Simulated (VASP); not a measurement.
Method: PBE GGA, VASP's PBE PAW potentials (set 64) (plane waves; VASP).

VASP input:

### KPOINTS
```
kpoints
0
Gamma
8 8 8
0 0 0
```

### KPOINTS_OPT
```
k-points along high-symmetry lines
10
Line-mode
Reciprocal
  0.000000   0.000000   0.000000 ! GAMMA
  0.500000   0.000000   0.500000 ! X

  0.500000   0.000000   0.500000 ! X
  0.625000   0.250000   0.625000 ! U

  0.375000   0.375000   0.750000 ! K
  0.000000   0.000000   0.000000 ! GAMMA

  0.000000   0.000000   0.000000 ! GAMMA
  0.500000   0.500000   0.500000 ! L

  0.500000   0.500000   0.500000 ! L
  0.500000   0.250000   0.750000 ! W

  0.500000   0.250000   0.750000 ! W
  0.500000   0.000000   0.500000 ! X
```

POSCAR:
```
Ge
1
    0.0000000000     2.8201170000     2.8201170000
    2.8201170000     0.0000000000     2.8201170000
    2.8201170000     2.8201170000     0.0000000000
Ge
2
Direct
  0.5000000000   0.5000000000   0.5000000000
  0.7500000000   0.7500000000   0.7500000000
```

**INCAR**
```
SYSTEM=Ge
PREC=Accurate; ENCUT=300; LREAL=.False.
LASPH=.True.
EDIFF=1E-6; NELM=100; ALGO=Normal
LMAXMIX=4
ISMEAR=-1; SIGMA=0.1
GGA=PE
ISIF=2
LWAVE=.False.; LCHARG=.False.
```

POTCAR, in this order: Ge_d (PBE.64 set). Program: vasp_std.

At this cut-off the stress carries a Pulay error, which pulls relaxed volumes low.

What does the run give for the energy per atom (σ→0), pressure?

```
Property                               Result
---------------------  ----------------------
energy per atom (σ→0)  -433.4 kJ/mol of atoms
pressure                             2.85 GPa
```

File OSZICAR:
```
...
DAV:   9    -0.898507080621E+01   -0.43836E-04   -0.25586E-04  1310   0.285E-01    0.182E-02
DAV:  10    -0.898509359536E+01   -0.22789E-04   -0.64526E-05  1136   0.101E-01    0.609E-03
DAV:  11    -0.898509552847E+01   -0.19331E-05   -0.60991E-06  1286   0.445E-02    0.124E-03
DAV:  12    -0.898509568022E+01   -0.15175E-06   -0.26451E-07   604   0.825E-03
   1 F= -.89850957E+01 E0= -.89833645E+01  d E =-.346234E-02
       N       E                     dE             ncg
       N       E                     dE             ncg
       N       E                     dE             ncg
```

The structure is diamond-type Ge from a computed database, with its cell scaled, so the pressure depends on that chosen volume. The cell was not relaxed at this level.
